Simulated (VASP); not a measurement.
The cell holds one Zn (hcp) (0 0 0 1) slab, with vacuum along c, ions free to move until forces fall under 0.03 eV/Å, no reconstruction beyond this cell, dipole correction on.

Data:

```
Zn
1.0
    2.67745     0.00000     0.00000
   -1.33873     2.31874     0.00000
    0.00000     0.00000    29.33892
Zn
6
Direct
  0.66667   0.33333   0.37592
  0.33333   0.66667   0.29102
  0.66667   0.33333   0.54095
  0.33333   0.66667   0.45905
  0.66667   0.33333   0.70898
  0.33333   0.66667   0.62408
```

Calculation: PBE GGA, VASP's PBE PAW potentials (set 64) (plane waves; VASP 6.6.1). Settings: 400 eV cut-off, 12×12×1 Γ-centred mesh, first-order Methfessel-Paxton smearing of 0.10 eV, potentials Zn.

Slab and bulk use different k-meshes, so the surface energy is good to a few per cent at best.

The surface energy comes out as 19 meV/Å^2 and the work function comes out as 3.93 eV. The band gap (on the k-mesh) is none (metal, semimetal or under 0.01 eV).

The cell is a thin slab with vacuum, built from Zn (hcp): (001) face.
